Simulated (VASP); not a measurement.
OSZICAR of a VASP run on ZrSe₂ (1T layered):

### OSZICAR
```
       N       E                     dE             d eps       ncg     rms          rms(c)
DAV:   1     0.148285298184E+03    0.14829E+03   -0.10322E+04   896   0.112E+03
DAV:   2    -0.133288894065E+02   -0.16161E+03   -0.16040E+03  1200   0.278E+02
DAV:   3    -0.210088817666E+02   -0.76800E+01   -0.76706E+01  1584   0.567E+01
DAV:   4    -0.211208918040E+02   -0.11201E+00   -0.11200E+00  1200   0.649E+00
DAV:   5    -0.211227837489E+02   -0.18919E-02   -0.18919E-02  1408   0.678E-01    0.139E+01
DAV:   6    -0.196057949992E+02    0.15170E+01   -0.73047E+00  1072   0.143E+01    0.570E+00
DAV:   7    -0.195482674897E+02    0.57528E-01   -0.48603E-01  1176   0.415E+00    0.263E+00
DAV:   8    -0.195481258923E+02    0.14160E-03   -0.89521E-02  1288   0.188E+00    0.533E-01
DAV:   9    -0.195493602289E+02   -0.12343E-02   -0.89890E-03  1152   0.734E-01    0.217E-01
DAV:  10    -0.195496184873E+02   -0.25826E-03   -0.89473E-04  1456   0.246E-01    0.748E-02
DAV:  11    -0.195496054150E+02    0.13072E-04   -0.37116E-05  1112   0.447E-02    0.242E-02
DAV:  12    -0.195496185597E+02   -0.13145E-04   -0.30092E-05  1088   0.366E-02    0.760E-03
DAV:  13    -0.195496196899E+02   -0.11302E-05   -0.12892E-06  1096   0.717E-03    0.263E-03
DAV:  14    -0.195496198359E+02   -0.14601E-06   -0.61941E-07   728   0.514E-03
   1 F= -.19549620E+02 E0= -.19549620E+02  d E =-.356433E-07
```

### Question
Which electronic solver shows in the log?

### Answer
It is blocked Davidson (ALGO = Normal, or the opening steps of other solvers). The INCAR had ALGO = Normal.

### Question
Can the final energy be trusted as converged?

### Answer
The run converged. It stopped with EDIFF = 1E-6, NELM = 100 (PBE GGA, plane waves, VASP's PBE PAW potentials (set 64)).

The compound is ZrSe2 in the 1T layered structure. The cell was not relaxed at this level.
